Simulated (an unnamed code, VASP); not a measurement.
# Cross-check of BC3 between VASP and the unnamed code, part 2 of 2

Wanted: the spread between two codes on one cell, functional and k mesh. The cell is taken from a series of runs on this material, whose earlier steps may have relaxed, scaled, displaced or heated it; both programs get it as it stands.

VASP 6.6.1 and the unnamed code.

So far: The starting structure; VASP: single point, PBE; the unnamed code: single point, PBE; Side by side.

### 5. VASP: single point, r2SCAN

Level of this step: r2SCAN; plane waves and PAW (B, C) (VASP).

A single point takes one fixed geometry, so differences don't come from the geometry; what else differs is listed under the comparison.

INCAR reads:

```
SYSTEM = BC3
PREC = Accurate
ENCUT = 580
EDIFF = 1E-06
NELM = 120
ISMEAR = 0
SIGMA = 0.01
LREAL = .FALSE.
ALGO = Normal
METAGGA = R2SCAN
LASPH = .TRUE.
NBANDS = 23
LORBIT = 11
LWAVE = .FALSE.
LCHARG = .FALSE.
ISIF = 2
LDIPOL = .TRUE.
IDIPOL = 3
DIPOL = 0.5 0.5 0.5
LVHAR = .TRUE.
GGA_COMPAT = .FALSE.
EFERMI = MIDGAP
NELMDL = -8
LMIXTAU = .TRUE.
KPAR = 2
```

POSCAR reads:

```
BC3
1.0
    5.1713065328      0.0000000000      0.0000000000
   -2.5856532664      4.4784828281      0.0000000000
    0.0000000000      0.0000000000     23.2000000000
B C
2 6
Direct
    0.3333333334      0.6666666668      0.5000000000
    0.6666666668      0.3333333334      0.5000000000
    0.1586495648      0.3172991294      0.5000000000
    0.3172991294      0.1586495648      0.5000000000
    0.1586495648      0.8413504354      0.5000000000
    0.8413504354      0.1586495648      0.5000000000
    0.6827008708      0.8413504354      0.5000000000
    0.8413504354      0.6827008708      0.5000000000
```

KPOINTS reads:

```
Automatic mesh
0
Gamma
6 6 1
0 0 0
```

The projector-augmented-wave data sets are B and C (PBE family, release 64).

On the command line:

```bash
mpirun -np 2 vasp_std
```

Numbers of over 12 decimals in the logs are rounded to 6 here.

Log:

```text
[banner, memory and clock lines left out]
running    2 mpi-ranks, on    1 nodes
[...]
|                                                                             |
|               ----> ADVICE to this user running VASP <----                  |
|                                                                             |
|     You enforced a specific xc type in the INCAR file but a different       |
|     [... a line on the potential file left out ...]
|     I HOPE YOU KNOW WHAT YOU ARE DOING!                                     |
|                                                                             |

 LDA part: xc-table for (None), standard interpolation
 POSCAR, INCAR and KPOINTS ok, starting setup
[...]
entering main loop
       N       E                     dE             d eps       ncg     rms          rms(c)
DAV:   1     0.272111127689E+03    0.27211E+03   -0.10300E+04   346   0.983E+02
DAV:   2    -0.315766593888E+02   -0.30369E+03   -0.29107E+03   532   0.213E+02
DAV:   3    -0.828390128230E+02   -0.51262E+02   -0.50945E+02   378   0.103E+02
DAV:   4    -0.847456644067E+02   -0.19067E+01   -0.19025E+01   445   0.255E+01
[...]
DAV:  43    -0.728078163467E+02   -0.24478E-04   -0.30782E-06   266   0.192E-02    0.329E-04
DAV:  44    -0.728078337320E+02   -0.17385E-04   -0.26591E-06   266   0.187E-02    0.261E-04
DAV:  45    -0.728078345056E+02   -0.77352E-06   -0.11416E-07   252   0.411E-03
   1 F= -.72807835E+02 E0= -.72807835E+02  d E =0.000000E+00
```

Parts of OUTCAR (step 5):

```text
  Total       -1.7564665     -1.7564665     -0.1283254      0.0000000     -0.0000000      0.0000000
  in kB       -5.2375871     -5.2375871     -0.3826519      0.0000000     -0.0000000      0.0000000
  external PRESSURE =      -3.6192754 kB  Pullay stress =       0.0000000 kB

 POSITION                                       TOTAL-FORCE (eV/Angst)
 -----------------------------------------------------------------------------------
      0.00000      2.98566     11.60000         0.000000      0.000000     -0.000000
      2.58565      1.49283     11.60000        -0.000000      0.000000     -0.000000
      0.00000      1.42102     11.60000         0.000000     -0.072220     -0.000000
      1.23064      0.71051     11.60000        -0.062544     -0.036110     -0.000000
     -1.35501      3.76797     11.60000        -0.062544      0.036110      0.000000
      3.94067      0.71051     11.60000         0.062544     -0.036110     -0.000000
      1.35501      3.76797     11.60000         0.062544      0.036110      0.000000
      2.58565      3.05746     11.60000         0.000000      0.072220      0.000000
 -----------------------------------------------------------------------------------
    total drift:                               -0.000000     -0.000001      0.000000

  FREE ENERGIE OF THE ION-ELECTRON SYSTEM (eV)
  ---------------------------------------------------
  free  energy   TOTEN  =       -72.8078345056 eV

  energy  without entropy=      -72.8078345056  energy(sigma->0) =      -72.80783451

[... 1 part as in an earlier step ...]

[... 2 further parts left out ...]
[key lines of the parts left out:]
E-fermi :  -4.1719
```

### 6. The unnamed code: single point, r2SCAN

The same cell, functional and mesh now go to the unnamed code, which takes its cutoff from its data sets.

The cell is taken from a series of runs on this material, whose earlier steps may have relaxed, scaled, displaced or heated it; both programs get it as it stands.

input.yaml reads:

```yaml
crystal:
  lattice:
    - [5.1713065328, 0.0, 0.0]
    - [-2.5856532664, 4.4784828281, 0.0]
    - [0.0, 0.0, 23.2]
  atoms:
    - { symbol: B, position: [0.3333333333, 0.6666666667, 0.5] }
    - { symbol: B, position: [0.6666666667, 0.3333333333, 0.5] }
    - { symbol: C, position: [0.1586495647, 0.3172991293, 0.5] }
    - { symbol: C, position: [0.3172991293, 0.1586495647, 0.5] }
    - { symbol: C, position: [0.1586495647, 0.8413504353, 0.5] }
    - { symbol: C, position: [0.8413504353, 0.1586495647, 0.5] }
    - { symbol: C, position: [0.6827008707, 0.8413504353, 0.5] }
    - { symbol: C, position: [0.8413504353, 0.6827008707, 0.5] }
  periodic: [true, true, false]
kpoints:
  mp_grid: { grid: [6, 6, 1] }
  band_path:
    path:
      - [0.0, 0.0, 0.0]
      - [0.5, 0.0, 0.0]
      - [0.3333333333, 0.3333333333, 0.0]
      - [0.2, 0.0, 0.0]
    npoints: 1
hamiltonian:
  xc: r2scan
  pseudopotentials: { kind: paw, paw: { folder: soft_1 } }
scf:
  occupations: { method: fixed }
  n_extra_bands: 6
output:
  eigenvalues: true
  write_density: true
  write_potential: true
  elf: true
  volumetric_format: npy
```

On the command line:

```bash
dft run input.yaml --threads 4 --pin off --max-ram 17510MiB --backend cpu --events-out ev --progress --plain --runs-dir out
```

Log:

```text
[...]
Crystal: 8 atoms, lattice volume = 537.303 Å³
Basis set: ecut = 500 eV, 13669 PW (Γ), exchange–correlation on 160×160×720 points (64 copies of the dense FFT grid, shifted against one another)
Bands: 21, of which v1, the nominal top of the filled ones, is band 15 counted from 1 (14 counted from 0)
Symmetry: 24 space group operations
[...]
k-points: 7 of 36
[...]
k-point 1: bands = [... 11 lower, -6.8495, -6.4419, -6.3516, -6.0402, -4.1729, -1.5940 (-1.5940°), -0.9253 (-0.9252°), -0.3701 (-0.3717°), ... 2 higher]
  k-point 2: bands = [... 11 lower, -7.8908, -7.8278, -6.6610, -6.5868, -4.6996, -1.0888 (-1.0887°), -0.1619 (-0.1619°), 0.2517 (0.2501°), ... 2 higher]
  k-point 6: bands = [... 11 lower, -8.3339, -8.3339, -8.0987, -8.0987, -2.9957, -2.9957, 1.8990 (1.8976°), 1.8990 (1.8976°), ... 2 higher]
  ° read free of the cell's end (the report's vacuum.weakly_bound_levels)
[key lines of the parts left out:]
SCF converged after 7 iterations
Free energy (F): -1821.545389 eV
Fermi energy:    -5.761009 eV
```

The job ended after 6 s (4 threads of Arm Neoverse V2, shared host; peak memory 1.7 GiB).

### 7. Side by side

What differs besides the data sets and the points named for the pairs above, as far as they apply: VASP keeps PBE cores, the unnamed code makes them for the functional; fixed occupations in the unnamed code, narrow Gaussian smearing in VASP; the cutoff is 500 eV in the unnamed code and 580 eV in VASP. Total energies have different zeros and are not compared.

The two programs side by side:

| quantity | unnamed code | VASP | difference |
| --- | --- | --- | --- |
| gap on the k mesh (eV) | 0.896 | 0.894 | +0.002 |

A gap on the mesh is an upper bound, since the band edges may lie between its points. Where the cell holds vacuum, a pressure given here is an average over it and none of the material.

### 8. Outcome

```
difference in gap on the k mesh (single point, PBE)    : -0.0020 eV
difference in gap on the k mesh (single point, r2SCAN) : 0.0020 eV
```

**Reading.** The difference in gap on the k mesh is 0.0020 eV (single point, r2SCAN), within the 0.08 eV picked in this series as the mark of a large difference. How closely two codes agree says nothing of how well the functional describes the real material.

[Lines on the potential files, build, host, timing and source positions are cut from VASP's logs without a mark.]

[Logs are printed without paths, hosts, clocks, repeated set-up lines and the standing remarks that a program may print on its own settings, such as how far it seeks lower states.]

[Hosts, paths, dates, database ids (printed as entryN), source tags and the programs' standing remarks are cut or masked in the printed files.]

[VASP runs that did not converge can be left out without a line of their own.]
